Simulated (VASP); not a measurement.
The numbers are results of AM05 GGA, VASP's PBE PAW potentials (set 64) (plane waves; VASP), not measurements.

VASP ran on this input.

**INCAR**
```
SYSTEM = HfS2
PREC = Accurate
ENCUT = 520
EDIFF = 1E-7
NELM = 100
ALGO = Normal
LREAL = .FALSE.
LASPH = .TRUE.
ISMEAR = 0
SIGMA = 0.05
GGA = AM
LMAXMIX = 6
LWAVE = .FALSE.
LCHARG = .FALSE.
ISIF = 4
IBRION = 2
NSW = 30
EDIFFG = -0.01
```

**KPOINTS**
```
kpoints
0
gamma
7 7 4
```

POSCAR:
```
HfS2
1
    1.7629321920    -3.0534879212     0.0000000000
    1.7629321920     3.0534879212     0.0000000000
    0.0000000000     0.0000000000     6.4516444587
Hf S
1 2
Direct
  1.0000000000   0.0000000000   0.0000000000
  0.3333330000   0.6666670000   0.2184276478
  0.6666670000   0.3333330000   0.7815723522
```

POTCAR, in this order: Hf_pv S (PBE.64 set). Program: vasp_std.

The run wrote:

**OUTCAR**
```
 ion  position               nearest neighbor table
   1  0.000  0.000  0.000-   2 2.48   3 2.48   3 2.48   2 2.48   3 2.48   2 2.48
   2  0.333  0.667  0.218-   1 2.48   1 2.48   1 2.48
   3  0.667  0.333  0.782-   1 2.48   1 2.48   1 2.48
  LATTYP: Found a hexagonal cell.
 ALAT       =     3.5258642059
 C/A-ratio  =     1.8298051433
 Subroutine PRICEL returns:
 Original cell was already a primitive cell.
 Subroutine GETGRP returns: Found 12 space group operations
The static configuration has the point symmetry D_3d.
The dynamic configuration has the point symmetry D_3d.
 Subroutine INISYM returns: Found 12 space group operations
 Subroutine IBZKPT returns following result:
 Found     28 irreducible k-points:

 Following reciprocal coordinates:
            Coordinates               Weight
  0.000000  0.000000  0.000000      1.000000
  0.142857  0.000000  0.000000      6.000000
  0.285714  0.000000  0.000000      6.000000
  0.428571  0.000000  0.000000      6.000000
  0.142857  0.142857  0.000000      6.000000
  0.285714  0.142857  0.000000     12.000000
  0.428571  0.142857  0.000000      6.000000
  0.285714  0.285714  0.000000      6.000000
  0.000000  0.000000  0.250000      2.000000
  0.142857  0.000000  0.250000      6.000000
  0.000000  0.142857  0.250000      6.000000
  0.285714  0.000000  0.250000      6.000000
  0.000000  0.285714  0.250000      6.000000
  0.428571  0.000000  0.250000      6.000000
  0.000000  0.428571  0.250000      6.000000
  0.142857  0.142857  0.250000     12.000000
  0.285714  0.142857  0.250000     12.000000
 -0.142857  0.428571  0.250000     12.000000
  0.428571  0.142857  0.250000     12.000000
  0.285714  0.285714  0.250000     12.000000
  0.000000  0.000000  0.500000      1.000000
  0.142857  0.000000  0.500000      6.000000
...
```

**OSZICAR**
```
       N       E                     dE             d eps       ncg     rms          rms(c)
DAV:   1     0.100258431306E+03    0.10026E+03   -0.11218E+04   840   0.130E+03
DAV:   2    -0.187155245993E+02   -0.11897E+03   -0.11744E+03  1107   0.260E+02
DAV:   3    -0.246833732992E+02   -0.59678E+01   -0.59558E+01  1204   0.539E+01
DAV:   4    -0.247606989723E+02   -0.77326E-01   -0.77287E-01  1141   0.701E+00
DAV:   5    -0.247627587067E+02   -0.20597E-02   -0.20596E-02  1211   0.103E+00    0.596E+01
DAV:   6    -0.233887027044E+02    0.13741E+01   -0.40038E+00   980   0.107E+01    0.413E+01
DAV:   7    -0.233383198669E+02    0.50383E-01   -0.19280E+00  1092   0.863E+00    0.394E+00
DAV:   8    -0.232648200987E+02    0.73500E-01   -0.37410E-01   987   0.393E+00    0.208E+00
DAV:   9    -0.232638244867E+02    0.99561E-03   -0.31245E-02  1242   0.115E+00    0.820E-01
DAV:  10    -0.232639017269E+02   -0.77240E-04   -0.29361E-03  1113   0.316E-01    0.461E-01
DAV:  11    -0.232640849231E+02   -0.18320E-03   -0.10703E-03  1072   0.195E-01    0.251E-01
DAV:  12    -0.232640634618E+02    0.21461E-04   -0.11064E-04  1169   0.641E-02    0.977E-02
DAV:  13    -0.232640699239E+02   -0.64622E-05   -0.17963E-05  1073   0.284E-02    0.149E-02
DAV:  14    -0.232640744381E+02   -0.45142E-05   -0.54230E-06  1127   0.159E-02    0.139E-02
DAV:  15    -0.232640746191E+02   -0.18099E-06   -0.44046E-07  1155   0.483E-03    0.333E-03
DAV:  16    -0.232640746835E+02   -0.64405E-07   -0.93891E-08   876   0.207E-03
   1 F= -.23264075E+02 E0= -.23264075E+02  d E =-.232641E+02
       N       E                     dE             d eps       ncg     rms          rms(c)
DAV:   1    -0.233071185613E+02   -0.43044E-01   -0.41876E+00   840   0.110E+01    0.298E+00
DAV:   2    -0.233142844804E+02   -0.71659E-02   -0.18944E-01   980   0.282E+00    0.162E+00
DAV:   3    -0.233130617489E+02    0.12227E-02   -0.93795E-03  1078   0.622E-01    0.462E-01
DAV:   4    -0.233129909912E+02    0.70758E-04   -0.16382E-03  1078   0.238E-01    0.220E-01
DAV:   5    -0.233129882510E+02    0.27402E-05   -0.14073E-04  1050   0.744E-02    0.505E-02
DAV:   6    -0.233129843630E+02    0.38880E-05   -0.21773E-05  1078   0.310E-02    0.316E-02
DAV:   7    -0.233129852775E+02   -0.91448E-06   -0.89875E-06  1135   0.168E-02    0.132E-02
DAV:   8    -0.233129851181E+02    0.15942E-06   -0.21086E-06  1001   0.846E-03    0.414E-03
DAV:   9    -0.233129853087E+02   -0.19063E-06   -0.22985E-07  1036   0.331E-03    0.112E-03
DAV:  10    -0.233129853393E+02   -0.30534E-07   -0.14498E-07   652   0.248E-03
   2 F= -.23312985E+02 E0= -.23312985E+02  d E =-.489107E-01
       N       E                     dE             d eps       ncg     rms          rms(c)
DAV:   1    -0.233199567833E+02   -0.69715E-02   -0.25677E+00   840   0.857E+00    0.225E+00
DAV:   2    -0.233245410244E+02   -0.45842E-02   -0.11775E-01   966   0.221E+00    0.125E+00
DAV:   3    -0.233238630310E+02    0.67799E-03   -0.50813E-03  1092   0.466E-01    0.373E-01
DAV:   4    -0.233238093919E+02    0.53639E-04   -0.90038E-04  1057   0.174E-01    0.172E-01
DAV:   5    -0.233238079026E+02    0.14893E-05   -0.89481E-05  1064   0.582E-02    0.336E-02
DAV:   6    -0.233238045495E+02    0.33531E-05   -0.16934E-05  1085   0.262E-02    0.246E-02
DAV:   7    -0.233238051289E+02   -0.57949E-06   -0.61335E-06  1134   0.137E-02    0.111E-02
DAV:   8    -0.233238049720E+02    0.15694E-06   -0.14834E-06  1015   0.702E-03    0.359E-03
DAV:   9    -0.233238050884E+02   -0.11644E-06   -0.15050E-07   827   0.275E-03    0.908E-04
DAV:  10    -0.233238051075E+02   -0.19072E-07   -0.49040E-08   581   0.160E-03
   3 F= -.23323805E+02 E0= -.23323805E+02  d E =-.597304E-01
       N       E                     dE             d eps       ncg     rms          rms(c)
DAV:   1    -0.233727700885E+02   -0.48965E-01   -0.21237E+00   840   0.100E+01    0.168E+00
DAV:   2    -0.233413781490E+02    0.31392E-01   -0.12003E-01  1064   0.238E+00    0.740E-01
DAV:   3    -0.233367300487E+02    0.46481E-02   -0.12674E-02  1119   0.650E-01    0.325E-01
DAV:   4    -0.233357351716E+02    0.99488E-03   -0.18984E-03  1087   0.276E-01    0.197E-01
DAV:   5    -0.233354414060E+02    0.29377E-03   -0.79804E-04  1057   0.172E-01    0.807E-02
DAV:   6    -0.233354741802E+02   -0.32774E-04   -0.79291E-05  1050   0.622E-02    0.404E-02
DAV:   7    -0.233354848261E+02   -0.10646E-04   -0.20193E-05  1008   0.268E-02    0.128E-02
DAV:   8    -0.233354876299E+02   -0.28038E-05   -0.35332E-06  1057   0.127E-02    0.468E-03
DAV:   9    -0.233354885715E+02   -0.94164E-06   -0.13075E-06   994   0.776E-03    0.195E-03
DAV:  10    -0.233354886167E+02   -0.45161E-07   -0.65741E-08   840   0.177E-03
   4 F= -.23335489E+02 E0= -.23335489E+02  d E =-.116835E-01
       N       E                     dE             d eps       ncg     rms          rms(c)
DAV:   1    -0.233607042031E+02   -0.25216E-01   -0.12934E+00   840   0.780E+00    0.132E+00
DAV:   2    -0.233418997365E+02    0.18804E-01   -0.72365E-02  1057   0.185E+00    0.587E-01
DAV:   3    -0.233390589998E+02    0.28407E-02   -0.78958E-03  1111   0.513E-01    0.259E-01
DAV:   4    -0.233384718638E+02    0.58714E-03   -0.11485E-03  1088   0.214E-01    0.155E-01
DAV:   5    -0.233382957056E+02    0.17616E-03   -0.49413E-04  1057   0.135E-01    0.621E-02
DAV:   6    -0.233383147855E+02   -0.19080E-04   -0.47540E-05  1043   0.480E-02    0.314E-02
DAV:   7    -0.233383209494E+02   -0.61639E-05   -0.11847E-05   980   0.206E-02    0.976E-03
DAV:   8    -0.233383225001E+02   -0.15507E-05   -0.20967E-06  1057   0.972E-03    0.355E-03
DAV:   9    -0.233383230207E+02   -0.52065E-06   -0.71616E-07   959   0.574E-03    0.147E-03
DAV:  10    -0.233383230450E+02   -0.24243E-07   -0.34620E-08   735   0.129E-03
   5 F= -.23338323E+02 E0= -.23338323E+02  d E =-.145179E-01
```

File OUTCAR:
```
------------------------ aborting loop because EDIFF is reached ----------------------------------------
  FORCE on cell =-STRESS in cart. coord.  units (eV):
  Direction    XX          YY          ZZ          XY          YZ          ZX
  --------------------------------------------------------------------------------------
  Total        0.2068192      0.2068192      0.1969560      0.0000000     -0.0000000      0.0000000
  in kB        4.7705584      4.7705576      4.5430511      0.0000000     -0.0000000      0.0000000
  external PRESSURE =       4.6947224 kB  Pullay stress =       0.0000000 kB
  volume of cell :       69.46
      direct lattice vectors                 reciprocal lattice vectors
     1.793545997 -3.106512524  0.000000000     0.278777350 -0.160952192 -0.000000000
     1.793545997  3.106512524  0.000000000     0.278777350  0.160952192  0.000000000
     0.000000000 -0.000000000  6.233279670     0.000000000  0.000000000  0.160429189
  FREE ENERGIE OF THE ION-ELECTRON SYSTEM (eV)
  ---------------------------------------------------
  free  energy   TOTEN  =       -23.3383230450 eV

  energy  without entropy=      -23.3383230450  energy(sigma->0) =      -23.33832304

 reached required accuracy - stopping structural energy minimisation
```
(Selected blocks of OUTCAR.)

### CONTCAR
```
HfS2
   1.00000000000000
     1.7935459968431282   -3.1065125237626581    0.0000000000000000
     1.7935459968431282    3.1065125237626581    0.0000000000000000
     0.0000000000000000   -0.0000000000000000    6.2332796696220258
  Hf              S
     1     2
Direct
     0.0000000000000000    0.0000000000000000    0.0000000000000000
     0.3333330000000032    0.6666669999999968    0.2314210050013500
     0.6666669999999968    0.3333330000000032    0.7685789949986500
```

Without a dispersion term in the relaxation, distances and binding between the weakly bound layers, chains or molecules are unreliable, and so is what depends on them.

The compound is HfS2 in the 1T layered structure. This cell is one point of a volume scan, at 0.94 of the reference volume. Symmetry was kept, so distortions that lower it aren't found.
